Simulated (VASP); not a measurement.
# MnGe (P2_13) in VASP: single point with PBEsol

Aim: the single point of MnGe with PBEsol.

Program: VASP 6.6.1. These are calculated values, not measurements. Logs are shortened: lines on timing, memory, paths and dates and some standing lists are left out, and cuts for length are marked.

### 1 The cell of the first run

The structure is cubic, space group P2_13 (No. 198). Conventional cell: a = 4.563 Å, b = 4.563 Å, c = 4.563 Å, α = 90.00°, β = 90.00°, γ = 90.00°. Within 3.1 Å of Mn (site symmetry 3) lie 7 Ge at 2.32 to 2.55 Å and 6 Mn at 2.80 Å. Within 3.1 Å of Ge (site symmetry 3) lie 7 Mn at 2.32 to 2.55 Å and 6 Ge at 2.82 Å.

### 2 Single point, PBEsol, collinear spin, ferromagnetic start

File INCAR:

```
SYSTEM = MnGe
ALGO     = Fast           ! electronic algorithm
EDIFF    = 1E-6           ! SCF threshold, eV
ENCUT    = 520            ! plane-wave cutoff, eV
GGA      = PS             ! functional
ISIF     = 2              ! what is computed and relaxed
ISMEAR   = 0              ! smearing method
ISPIN    = 2              ! spin polarisation
KPAR     = 4            
LASPH    = .TRUE.         ! aspherical terms in the spheres
LCHARG   = .FALSE.        ! write CHGCAR
LMAXMIX  = 4              ! l up to which the mixer works
LORBIT   = 11             ! projections on sites
LREAL    = .FALSE.        ! projectors in reciprocal space
LWAVE    = .FALSE.        ! write WAVECAR
MAGMOM   = 2.2 2.2 2.2 2.2 0 0 0 0 ! initial moments
NBANDS   = 68             ! bands
NELM     = 150            ! most SCF steps
PREC     = Accurate       ! precision mode
SIGMA    = 0.05           ! smearing width, eV
```

File KPOINTS:

```
k-points
0
G
  8 8 8
  0 0 0
```

File POSCAR:

```
MnGe
1.0
    4.5630378465      0.0000000000      0.0000000000
    0.0000000000      4.5630378465      0.0000000000
    0.0000000000      0.0000000000      4.5630378465
Mn Ge
4 4
Direct
    0.1371346145      0.1371346145      0.1371346145
    0.6371346145      0.3628653855      0.8628653855
    0.8628653855      0.6371346145      0.3628653855
    0.3628653855      0.8628653855      0.6371346145
    0.8435236584      0.8435236584      0.8435236584
    0.3435236584      0.6564763416      0.1564763416
    0.1564763416      0.3435236584      0.6564763416
    0.6564763416      0.1564763416      0.3435236584
```

Potentials or basis: VASP PAW PBE potentials, release 64 (Mn_pv, Ge_d).

Command:

```sh
cat potpaw_PBE.64/Mn_pv/POTCAR potpaw_PBE.64/Ge_d/POTCAR > POTCAR
mpirun -np 4 vasp_std > vasp.out
```

OUTCAR:

```text
SYSTEM = MnGe
   EDIFF = 1E-6
   ENCUT = 520
   GGA = PS
   ISIF = 2
   ISMEAR = 0
   ISPIN = 2
   LASPH = .TRUE.
   LORBIT = 11
   LREAL = .FALSE.
   NELM = 150
   PREC = Accurate

 ion  position               nearest neighbor table
   1  0.137  0.137  0.137-   5 2.32   6 2.39   7 2.39   8 2.39   6 2.55   7 2.55   8 2.55   3 2.80
                             4 2.80   2 2.80   4 2.80   3 2.80   2 2.80
   2  0.637  0.363  0.863-   6 2.32   5 2.39   7 2.39   8 2.39   7 2.55   8 2.55   5 2.55   1 2.80
                             3 2.80   3 2.80   4 2.80   4 2.80   1 2.80
   3  0.863  0.637  0.363-   7 2.32   6 2.39   5 2.39   8 2.39   8 2.55   5 2.55   6 2.55   1 2.80
                             2 2.80   2 2.80   1 2.80   4 2.80   4 2.80
   4  0.363  0.863  0.637-   8 2.32   6 2.39   7 2.39   5 2.39   6 2.55   7 2.55   5 2.55   1 2.80
                             1 2.80   2 2.80   2 2.80   3 2.80   3 2.80
   5  0.844  0.844  0.844-   1 2.32   2 2.39   3 2.39   4 2.39   2 2.55   3 2.55   4 2.55   6 2.82
                             7 2.82   8 2.82   8 2.82   7 2.82   6 2.82
   6  0.344  0.656  0.156-   2 2.32   1 2.39   3 2.39   4 2.39   3 2.55   4 2.55   1 2.55   8 2.82
                             5 2.82   7 2.82   7 2.82   8 2.82   5 2.82
   7  0.156  0.344  0.656-   3 2.32   2 2.39   1 2.39   4 2.39   4 2.55   1 2.55   2 2.55   8 2.82
                             5 2.82   6 2.82   5 2.82   6 2.82   8 2.82
   8  0.656  0.156  0.344-   4 2.32   2 2.39   3 2.39   1 2.39   2 2.55   3 2.55   1 2.55   7 2.82
                             5 2.82   5 2.82   6 2.82   6 2.82   7 2.82

  LATTYP: Found a simple cubic cell.
 ALAT       =     4.5630378465

  Lattice vectors:

 A1 = (   4.5630378465,   0.0000000000,   0.0000000000)
 A2 = (   0.0000000000,   4.5630378465,   0.0000000000)
 A3 = (   0.0000000000,   0.0000000000,   4.5630378465)

Analysis of symmetry for initial positions (statically):
=====================================================================
 Subroutine PRICEL returns:
 Original cell was already a primitive cell.

 Routine SETGRP: Setting up the symmetry group for a
 simple cubic supercell.

 Subroutine GETGRP returns: Found 12 space group operations
 (whereof  3 operations were pure point group operations)
 out of a pool of 48 trial point group operations.

The static configuration has the point symmetry C_3 .
 The point group associated with its full space group is T   .

Analysis of symmetry for dynamics (positions and initial velocities):
=====================================================================
 Subroutine PRICEL returns:
 Original cell was already a primitive cell.

 Routine SETGRP: Setting up the symmetry group for a
 simple cubic supercell.

 Subroutine GETGRP returns: Found 12 space group operations
 (whereof  3 operations were pure point group operations)
 out of a pool of 48 trial point group operations.

The dynamic configuration has the point symmetry C_3 .
 The point group associated with its full space group is T   .

Analysis of structural, dynamic, and magnetic symmetry:
=====================================================================
 Subroutine PRICEL returns:
 Original cell was already a primitive cell.

 Routine SETGRP: Setting up the symmetry group for a
 simple cubic supercell.

 Subroutine GETGRP returns: Found 12 space group operations
 (whereof  3 operations were pure point group operations)
 out of a pool of 48 trial point group operations.

The overall configuration has the point symmetry C_3 .
 The point group associated with its full space group is T   .

 Subroutine INISYM returns: Found 12 space group operations
 (whereof  3 operations are pure point group operations),
 and found     1 'primitive' translations

----------------------------------------------------------------------------------------

                                     Primitive cell

  volume of cell :      95.0084

  direct lattice vectors                    reciprocal lattice vectors
     4.563037847  0.000000000  0.000000000     0.219152248  0.000000000  0.000000000
     0.000000000  4.563037847  0.000000000     0.000000000  0.219152248  0.000000000
     0.000000000  0.000000000  4.563037847     0.000000000  0.000000000  0.219152248

  length of vectors
     4.563037847  4.563037847  4.563037847     0.219152248  0.219152248  0.219152248

  position of ions in fractional coordinates (direct lattice)
     0.137134614  0.137134614  0.137134614
     0.637134614  0.362865386  0.862865386
     0.862865386  0.637134614  0.362865386
     0.362865386  0.862865386  0.637134614
     0.843523658  0.843523658  0.843523658
     0.343523658  0.656476342  0.156476342
[... 74 lines left out ...]
   NGXF,Y,Z  is equivalent  to a cutoff of  26.23, 26.23, 26.23 a.u.
 SYSTEM =  MnGe
   PREC   = accura    normal or accurate (medium, high low for compatibility)
   ISTART =      0    job   : 0-new  1-cont  2-samecut
   ICHARG =      2    charge: 1-file 2-atom 10-const
   ISPIN  =      2    spin polarized calculation?
   LNONCOLLINEAR =      F non collinear calculations
   LSORBIT =      F    spin-orbit coupling
   LASPH  =      T    aspherical Exc in radial PAW
   ENCUT  =  520.0 eV  38.22 Ry    6.18 a.u.   8.48  8.48  8.48*2*pi/ulx,y,z
   NELM   =    150;   NELMIN=  2; NELMDL= -5     # of ELM steps
   EDIFF  = 0.1E-05   stopping-criterion for ELM
   LREAL  =      F    real-space projection
[... 7 lines left out ...]
   TEBEG  =    0.0;   TEEND  =   0.0 temperature during run
   PSTRESS=    0.0 pullay stress
   NELECT =     108.0000    total number of electrons
   NUPDOWN=      -1.0000    fix difference up-down
   EMIN   =  10.00;   EMAX   =-10.00  energy-range for DOS
   EFERMI =   0.00;   METHOD = LEGACY
   ISMEAR =     0;   SIGMA  =   0.05  broadening in eV -4-tet -1-fermi 0-gaus
   EFERMI_NEDOS =   21; number of points for ismear=-14 and -15
   IALGO  =     68    algorithm
   IMIX   =      4    mixing-type and parameters
     AMIX     =   0.40;   BMIX     =  1.00
     AMIX_MAG =   1.60;   BMIX_MAG =  1.00
  volume/ion in A,a.u.               =      11.88        80.14
  Fermi-wavevector in a.u.,A,eV,Ry     =   1.708554  3.228699 39.717533  2.919156
  Thomas-Fermi vector in A             =   2.787201
   LORBIT       =     11    0 simple, 1 ext, 2 COOP (PROOUT), +10 PAW based schemes
   GGA     = PS    functional components
   LHFCALC =     F    Hartree Fock is set to
   AEXX    =    0.0000 exact exchange contribution
   IVDW    =     0    specifies the selected vdW correction
   LEPSILON=     F    determine dielectric tensor
   LRPA    =     F    only Hartree local field effects (RPA)
 spin polarized calculation
 RMM-DIIS sequential band-by-band and
 Gauss-broadening in eV      SIGMA  =   0.05
  energy-cutoff  :      520.00
  volume of cell :       95.01
 maximum number of plane-waves:      2578
 NGX is ok and might be reduce to    36
   NGX = 17   NGY = 17   NGZ = 17

 number of electron     108.0000061 magnetization       3.9985023

 Free energy of the ion-electron system (eV)
  ---------------------------------------------------
  ext. energy  EPLUGINS =         0.00000000
  ---------------------------------------------------
  free energy    TOTEN  =       -59.75908111 eV

  energy without entropy =      -59.75572778  energy(sigma->0) =      -59.75740444

 E-fermi :  10.6548     XC(G=0): -13.7463

 val. band max:       10.6438024363   @ k =   0.3750   0.3750   0.2500
 cond. band min:      10.6654285010   @ k =   0.5000   0.3750   0.3750
 fundamental gap:      0.0216260647
 Fermi energy:        10.6547849768

 spin component 1

 k-point     1 :       0.0000    0.0000    0.0000
  band No.  band energies     occupation
      1     -37.6373      1.00000
      2     -37.6373      1.00000
      3     -37.6373      1.00000
      4     -37.5819      1.00000
      5     -37.5819      1.00000
      6     -37.5819      1.00000
[... 1645 lines left out ...]
     65      14.8093      0.00000
     66      15.6997      0.00000

 [... further k-points ...]

 spin component 2

 k-point     1 :       0.0000    0.0000    0.0000
  band No.  band energies     occupation
      1     -36.6413      1.00000
      2     -36.6413      1.00000
      3     -36.6413      1.00000
      4     -36.5609      1.00000
      5     -36.4283      1.00000
      6     -36.4283      1.00000
[... 1645 lines left out ...]
     65      15.3002      0.00000
     66      16.0856      0.00000

 [... further k-points ...]

 [bands above 66 left out]

------------------------ aborting loop because EDIFF is reached ----------------------------------------

  FORCE on cell =-STRESS in cart. coord.  units (eV):
  Direction    XX          YY          ZZ          XY          YZ          ZX
  --------------------------------------------------------------------------------------
  -------------------------------------------------------------------------------------
  Total        6.1427424      6.1427424      6.1427424     -0.0000000      0.0000000      0.0000000
  in kB      103.5882913    103.5882913    103.5882913     -0.0000000      0.0000000      0.0000000
  external PRESSURE =     103.5882913 kB  Pullay stress =       0.0000000 kB

 VOLUME and BASIS-vectors are now :
 -----------------------------------------------------------------------------
  energy-cutoff  :      520.00
  volume of cell :       95.01
      direct lattice vectors                 reciprocal lattice vectors
     4.563037847  0.000000000  0.000000000     0.219152248  0.000000000  0.000000000
     0.000000000  4.563037847  0.000000000     0.000000000  0.219152248  0.000000000
     0.000000000  0.000000000  4.563037847     0.000000000  0.000000000  0.219152248

 POSITION                                       TOTAL-FORCE (eV/Angst)
 -----------------------------------------------------------------------------------
      0.62575      0.62575      0.62575         0.005654      0.005654      0.005654
      2.90727      1.65577      3.93729         0.005654     -0.005654     -0.005654
      3.93729      2.90727      1.65577        -0.005654      0.005654     -0.005654
      1.65577      3.93729      2.90727        -0.005654     -0.005654      0.005654
      3.84903      3.84903      3.84903        -0.002630     -0.002630     -0.002630
      1.56751      2.99553      0.71401        -0.002630      0.002630      0.002630
      0.71401      1.56751      2.99553         0.002630     -0.002630      0.002630
      2.99553      0.71401      1.56751         0.002630      0.002630     -0.002630
 -----------------------------------------------------------------------------------
    total drift:                               -0.000001     -0.000001     -0.000000

  FREE ENERGIE OF THE ION-ELECTRON SYSTEM (eV)
  ---------------------------------------------------
  free  energy   TOTEN  =       -59.7590811063 eV

  energy  without entropy=      -59.7557277781  energy(sigma->0) =      -59.75740444

 total charge

# of ion       s       p       d       tot
------------------------------------------
    1        0.321   6.366   5.320  12.007
    2        0.321   6.366   5.320  12.007
    3        0.321   6.366   5.320  12.007
    4        0.321   6.366   5.320  12.007
    5        1.119   1.361  10.155  12.636
    6        1.119   1.361  10.155  12.636
    7        1.119   1.361  10.155  12.636
    8        1.119   1.361  10.155  12.636
--------------------------------------------------
tot          5.759  30.908  61.903  98.570

 magnetization (x)

# of ion       s       p       d       tot
------------------------------------------
    1       -0.000   0.004   1.056   1.060
    2       -0.000   0.004   1.056   1.060
    3       -0.000   0.004   1.056   1.060
    4       -0.000   0.004   1.056   1.060
    5       -0.013  -0.051   0.009  -0.055
    6       -0.013  -0.051   0.009  -0.055
    7       -0.013  -0.051   0.009  -0.055
    8       -0.013  -0.051   0.009  -0.055
--------------------------------------------------
tot         -0.054  -0.185   4.260   4.021
```

It took 5.3 min on 4 MPI ranks of Oxide Virtual Turin-like, shared host; peak memory 0.49 GiB.

What came out:

```
Free energy                                           : -59.7591 eV
Pressure                                              : 10.4 GPa
Largest force                                         : 0.010 eV/Å
Band gap on the k mesh                                : zero (filled and empty bands overlap)
Net moment                                            : 4.00 μB per cell
Site moments                                          : Mn +1.06; Ge -0.06 μB
Valence electrons inside the program's atomic spheres : Mn 12.01; Ge 12.64
```

Forces on the atoms (eV/Å):
```
Mn   0.006  0.006  0.006
Mn   0.006 -0.006 -0.006
Mn  -0.006  0.006 -0.006
Mn  -0.006 -0.006  0.006
Ge  -0.003 -0.003 -0.003
Ge  -0.003  0.003  0.003
Ge   0.003 -0.003  0.003
Ge   0.003  0.003 -0.003
```

Caveat: the cell stands under pressure; the PAW data sets were made with another functional, which shifts forces and pressure a little.

The gap in the log of VASP goes by the Fermi energy; the results here count the filled bands.